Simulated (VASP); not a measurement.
# From one sheet to two: GeS monolayer, part 5 of 7

What are the lattice, gap and band positions of GeS monolayer, and what does a second sheet change?

VASP 6.6.1, plane waves and PAW; the level of theory is named at each step.

So far. Step 12 (A rigid stacking): Energy at zero smearing: -25.67432 eV.

## Step 13: A rigid stacking

Level of this step: optB86b-vdW; plane waves and PAW (Ge, S) (VASP).

INCAR

```
SYSTEM = GeS
PREC = Normal
ENCUT = 350
EDIFF = 1E-05
NELM = 120
ISMEAR = 0
SIGMA = 0.03
LREAL = .FALSE.
ALGO = Fast
GGA = MK
AGGAC = 0
LUSE_VDW = .TRUE.
PARAM1 = 0.1234
PARAM2 = 1
LASPH = .TRUE.
NBANDS = 28
LORBIT = 11
LWAVE = .FALSE.
LCHARG = .FALSE.
KPAR = 4
IDIPOL = 3
LDIPOL = .TRUE.
DIPOL = 0.5 0.5 0.5
```

POSCAR

```
GeS
1.0
    4.2098792637      0.0000000000      0.0000000000
    0.0000000000      3.7312566878      0.0000000000
    0.0000000000      0.0000000000     25.2399176664
Ge S
4 4
Direct
    0.1124215700      0.0000000000      0.4385893400
    0.6124215700      0.5000000000      0.3367681300
    0.3875784300      0.0000000000      0.6632318700
    0.8875784300      0.5000000000      0.5614106600
    0.5075784300      0.5000000000      0.4309693600
    0.0075784300      0.0000000000      0.3443881200
    0.9924215700      0.5000000000      0.6556118800
    0.4924215700      0.0000000000      0.5690306400
```

KPOINTS

```
Automatic mesh
0
Gamma
7 8 1
0 0 0
```

Potentials, in the order of the species: Ge and S (PBE family, release 64).

Launch:

```console
$ mpirun -np 4 vasp_std
```

Log:

```text
[... set-up lines as in an earlier step ...]
 entering main loop
       N       E                     dE             d eps       ncg     rms          rms(c)
DAV:   1     0.242943825013E+03    0.24294E+03   -0.11354E+04  1120   0.792E+02
DAV:   2     0.856261235278E+01   -0.23438E+03   -0.22774E+03  1588   0.172E+02
DAV:   3    -0.252282876268E+02   -0.33791E+02   -0.33385E+02  1292   0.709E+01
DAV:   4    -0.267641042535E+02   -0.15358E+01   -0.15288E+01  1680   0.168E+01
[...]
RMM:  18    -0.258430977999E+02   -0.25514E-04   -0.33255E-06   781   0.634E-03    0.152E-03
RMM:  19    -0.258431523971E+02   -0.54597E-04   -0.13925E-05   971   0.977E-03    0.675E-04
RMM:  20    -0.258431579064E+02   -0.55094E-05   -0.17988E-06   665   0.441E-03
   1 F= -.25843158E+02 E0= -.25843158E+02  d E =-.633593E-19
```

Wall time 55 s (4 MPI ranks of AMD EPYC 9R45, shared host); peak memory 2 GiB; 3.6 min of CPU time.

From OUTCAR (step 13):

```text
  Total       -0.0759404     -0.0555960     -0.4147947      0.0000000      0.0000000      0.0615669
  in kB       -0.3068814     -0.2246682     -1.6762203      0.0000000      0.0000000      0.2487969
  external PRESSURE =      -0.7359233 kB  Pullay stress =       0.0000000 kB

 POSITION                                       TOTAL-FORCE (eV/Angst)
 -----------------------------------------------------------------------------------
      0.47328      0.00000     11.06996         0.004480      0.000000      0.232237
      2.57822      1.86563      8.50000         0.003329      0.000000     -0.029571
      1.63166      0.00000     16.73992        -0.003329      0.000000      0.029571
      3.73660      1.86563     14.16996        -0.004480      0.000000     -0.232237
      2.13684      1.86563     10.87763         0.003679      0.000000      0.124022
      0.03190      0.00000      8.69233        -0.013269      0.000000     -0.068455
      4.17797      1.86563     16.54759         0.013269      0.000000      0.068455
      2.07304      0.00000     14.36229        -0.003679      0.000000     -0.124022
 -----------------------------------------------------------------------------------
    total drift:                                0.000000      0.000000      0.000000

  FREE ENERGIE OF THE ION-ELECTRON SYSTEM (eV)
  ---------------------------------------------------
  free  energy   TOTEN  =       -25.8431579064 eV

  energy  without entropy=      -25.8431579064  energy(sigma->0) =      -25.84315791

[... 2 parts as in an earlier step ...]

[... 1 further part left out ...]
[key lines of the parts left out:]
E-fermi :  -1.0312
```

Energy at zero smearing: -25.84316 eV.

## Step 14: A rigid stacking

INCAR is that of step 13.

POSCAR

```
GeS
1.0
    4.2098792637      0.0000000000      0.0000000000
    0.0000000000      3.7312566878      0.0000000000
    0.0000000000      0.0000000000     25.2399176664
Ge S
4 4
Direct
    0.1124215700      0.0000000000      0.4385893400
    0.6124215700      0.5000000000      0.3367681300
    0.8875784300      0.5000000000      0.6632318700
    0.3875784300      0.0000000000      0.5614106600
    0.5075784300      0.5000000000      0.4309693600
    0.0075784300      0.0000000000      0.3443881200
    0.4924215700      0.0000000000      0.6556118800
    0.9924215700      0.5000000000      0.5690306400
```

KPOINTS is that of step 13.

Launch:

```console
$ mpirun -np 4 vasp_std
```

Log:

```text
[... set-up lines as in an earlier step ...]
 entering main loop
       N       E                     dE             d eps       ncg     rms          rms(c)
DAV:   1     0.243293646652E+03    0.24329E+03   -0.11349E+04  1120   0.793E+02
DAV:   2     0.782157891337E+01   -0.23547E+03   -0.22923E+03  1640   0.173E+02
DAV:   3    -0.252405609259E+02   -0.33062E+02   -0.32658E+02  1300   0.703E+01
DAV:   4    -0.267134770701E+02   -0.14729E+01   -0.14657E+01  1616   0.166E+01
[...]
RMM:  15    -0.258009834146E+02   -0.37124E-04   -0.11886E-04  1247   0.397E-02    0.390E-03
RMM:  16    -0.258010182970E+02   -0.34882E-04   -0.35022E-05  1170   0.179E-02    0.276E-03
RMM:  17    -0.258010276916E+02   -0.93947E-05   -0.40661E-05  1132   0.135E-02
   1 F= -.25801028E+02 E0= -.25801028E+02  d E =-.533271E-16
```

Wall time 47 s (4 MPI ranks); peak memory 1.9 GiB.

Parts of OUTCAR (step 14):

```text
  Total       -0.2593618      0.0579605     -0.2140700      0.0000000      0.0000000      0.0832194
  in kB       -1.0481029      0.2342232     -0.8650747      0.0000000      0.0000000      0.3362966
  external PRESSURE =      -0.5596515 kB  Pullay stress =       0.0000000 kB

 POSITION                                       TOTAL-FORCE (eV/Angst)
 -----------------------------------------------------------------------------------
      0.47328      0.00000     11.06996         0.003863      0.000000      0.158470
      2.57822      1.86563      8.50000        -0.011925      0.000000     -0.025685
      3.73660      1.86563     16.73992         0.011925      0.000000      0.025685
      1.63166      0.00000     14.16996        -0.003863      0.000000     -0.158470
      2.13684      1.86563     10.87763         0.044603      0.000000      0.078145
      0.03190      0.00000      8.69233        -0.017470      0.000000     -0.048414
      2.07304      0.00000     16.54759         0.017470      0.000000      0.048414
      4.17797      1.86563     14.36229        -0.044603      0.000000     -0.078145
 -----------------------------------------------------------------------------------
    total drift:                                0.000000      0.000000      0.000000

  FREE ENERGIE OF THE ION-ELECTRON SYSTEM (eV)
  ---------------------------------------------------
  free  energy   TOTEN  =       -25.8010276916 eV

  energy  without entropy=      -25.8010276916  energy(sigma->0) =      -25.80102769

[... 2 parts as in an earlier step ...]

[... 1 further part left out ...]
[key lines of the parts left out:]
E-fermi :  -0.9429
```

Energy at zero smearing: -25.80103 eV.

## Step 15: A rigid stacking

INCAR is that of step 14.

POSCAR

```
GeS
1.0
    4.2098792637      0.0000000000      0.0000000000
    0.0000000000      3.7312566878      0.0000000000
    0.0000000000      0.0000000000     25.2399176664
Ge S
4 4
Direct
    0.1124215700      0.0000000000      0.4385893400
    0.6124215700      0.5000000000      0.3367681300
    0.3875784300      0.5000000000      0.6632318700
    0.8875784300      0.0000000000      0.5614106600
    0.5075784300      0.5000000000      0.4309693600
    0.0075784300      0.0000000000      0.3443881200
    0.9924215700      0.0000000000      0.6556118800
    0.4924215700      0.5000000000      0.5690306400
```

KPOINTS is that of step 14.

Launch:

```console
$ mpirun -np 4 vasp_std
```

Log:

```text
[... set-up lines as in an earlier step ...]
 entering main loop
       N       E                     dE             d eps       ncg     rms          rms(c)
DAV:   1     0.244761273410E+03    0.24476E+03   -0.11350E+04  1120   0.792E+02
DAV:   2     0.877837994743E+01   -0.23598E+03   -0.22901E+03  1604   0.172E+02
DAV:   3    -0.251456314247E+02   -0.33924E+02   -0.33467E+02  1320   0.706E+01
DAV:   4    -0.266366552788E+02   -0.14910E+01   -0.14840E+01  1640   0.166E+01
[...]
RMM:  18    -0.257206064581E+02   -0.26543E-04   -0.35393E-06   811   0.656E-03    0.134E-03
RMM:  19    -0.257206665061E+02   -0.60048E-04   -0.15830E-05   986   0.103E-02    0.579E-04
RMM:  20    -0.257206682851E+02   -0.17790E-05   -0.13494E-06   629   0.417E-03
   1 F= -.25720668E+02 E0= -.25720668E+02  d E =-.601414E-13
```

Elapsed: 57 s, on 4 MPI ranks; peak memory 1.9 GiB.

OUTCAR, selected parts (step 15):

```text
  Total       -0.1876860     -0.1285665      1.2453674      0.0000000      0.0000000     -0.0454955
  in kB       -0.7584548     -0.5195479      5.0326342      0.0000000      0.0000000     -0.1838510
  external PRESSURE =       1.2515439 kB  Pullay stress =       0.0000000 kB

 POSITION                                       TOTAL-FORCE (eV/Angst)
 -----------------------------------------------------------------------------------
      0.47328      0.00000     11.06996         0.018826      0.000000     -0.011715
      2.57822      1.86563      8.50000         0.011178      0.000000     -0.070797
      1.63166      1.86563     16.73992        -0.011178      0.000000      0.070797
      3.73660      0.00000     14.16996        -0.018826      0.000000      0.011715
      2.13684      1.86563     10.87763         0.055411      0.000000      0.087367
      0.03190      0.00000      8.69233        -0.036574      0.000000     -0.124044
      4.17797      0.00000     16.54759         0.036574      0.000000      0.124044
      2.07304      1.86563     14.36229        -0.055411      0.000000     -0.087367
 -----------------------------------------------------------------------------------
    total drift:                               -0.000000     -0.000000     -0.000000

  FREE ENERGIE OF THE ION-ELECTRON SYSTEM (eV)
  ---------------------------------------------------
  free  energy   TOTEN  =       -25.7206682851 eV

  energy  without entropy=      -25.7206682851  energy(sigma->0) =      -25.72066829

[... 2 parts as in an earlier step ...]

[... 1 further part left out ...]
[key lines of the parts left out:]
E-fermi :  -0.9118
```

Energy at zero smearing: -25.72067 eV.

(Part 5 of 7 ends here.)

[Lines on the potential files, build, host, timing and source positions are cut from VASP's logs without a mark.]

[Logs are printed without paths, hosts, clocks, repeated set-up lines and the standing remarks that a program may print on its own settings, such as how far it seeks lower states.]

[Hosts, paths, dates, database ids (printed as entryN), source tags and the programs' standing remarks are cut or masked in the printed files.]

[Runs that stopped without an error message from VASP are left out.]

[In band tables of VASP the shares of atoms and orbitals are scaled to a sum of 1 inside the atoms' spheres.]
